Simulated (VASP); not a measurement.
A VASP calculation is set up with these files.

File KPOINTS:
```
Automatic mesh
0
Gamma
12 12 12
0 0 0
```

**POSCAR**
```
Pd
1
    0.0000000000     1.9839000000     1.9839000000
    1.9839000000     0.0000000000     1.9839000000
    1.9839000000     1.9839000000     0.0000000000
Pd
2
Direct
  0.0000000000   0.0000000000   0.0000000000
  0.0000000000   0.0000000000   0.0000000000
```

**INCAR**
```
SYSTEM = Pd
PREC = Accurate
ENCUT = 400
EDIFF = 1E-6
NELM = 40
ALGO = Normal
LREAL = .FALSE.
LASPH = .TRUE.
ISMEAR = 1
SIGMA = 0.1
GGA = PE
LMAXMIX = 4
LWAVE = .FALSE.
LCHARG = .FALSE.
ISIF = 2
```

POTCAR, in this order: Pd (PBE.64 set). Program: vasp_std.

Question: What happens when VASP runs on this input?

Answer: There is a fault: one atom is typed twice, on or next to the same site. VASP stops with an error: VERY BAD NEWS! internal error in subroutine LATTYP: Cellvolume is zero ! -3 ----> I REFUSE TO CONTINUE WITH THIS SICK JOB ... BYE!!! <----

standard output:
```
 POSCAR found type information on POSCAR Pd
 POSCAR found :  1 types and       2 ions
 Reading from existing POTCAR
 Reading from existing POTCAR
 LDA part: xc-table for (Slater+PW92), standard interpolation

 -----------------------------------------------------------------------------
|                                                                             |
|           W    W    AA    RRRRR   N    N  II  N    N   GGGG   !!!           |
|           W    W   A  A   R    R  NN   N  II  NN   N  G    G  !!!           |
|           W    W  A    A  R    R  N N  N  II  N N  N  G       !!!           |
|           W WW W  AAAAAA  RRRRR   N  N N  II  N  N N  G  GGG   !            |
|           WW  WW  A    A  R   R   N   NN  II  N   NN  G    G                |
|           W    W  A    A  R    R  N    N  II  N    N   GGGG   !!!           |
|                                                                             |
|     The distance between some ions is very small. Please check the          |
|     nearest-neighbor list in the OUTCAR file.                               |
|     I HOPE YOU KNOW WHAT YOU ARE DOING!                                     |
|                                                                             |
 -----------------------------------------------------------------------------

 -----------------------------------------------------------------------------
|                                                                             |
|     EEEEEEE  RRRRRR   RRRRRR   OOOOOOO  RRRRRR      ###     ###     ###     |
|     E        R     R  R     R  O     O  R     R     ###     ###     ###     |
|     E        R     R  R     R  O     O  R     R     ###     ###     ###     |
|     EEEEE    RRRRRR   RRRRRR   O     O  RRRRRR       #       #       #      |
|     E        R   R    R   R    O     O  R   R                               |
|     E        R    R   R    R   O     O  R    R      ###     ###     ###     |
|     EEEEEEE  R     R  R     R  OOOOOOO  R     R     ###     ###     ###     |
|                                                                             |
|     VERY BAD NEWS! internal error in subroutine LATTYP: Cellvolume is       |
|     zero ! -3                                                               |
|                                                                             |
|       ---->  I REFUSE TO CONTINUE WITH THIS SICK JOB ... BYE!!! <----       |
|                                                                             |
 -----------------------------------------------------------------------------
```

To mend it, correct POSCAR.
POSCAR:
```
Pd
1
    0.0000000000     1.9839000000     1.9839000000
    1.9839000000     0.0000000000     1.9839000000
    1.9839000000     1.9839000000     0.0000000000
Pd
1
Direct
  0.0000000000   0.0000000000   0.0000000000
```
The mended run (PBE GGA, plane waves, VASP's PBE PAW potentials (set 64)) converges, and its OSZICAR ends with
```
   1 F= -.52159347E+01 E0= -.52153489E+01  d E =-.175752E-02
```

The compound is Pd in the fcc structure. The cell was not relaxed at this level.
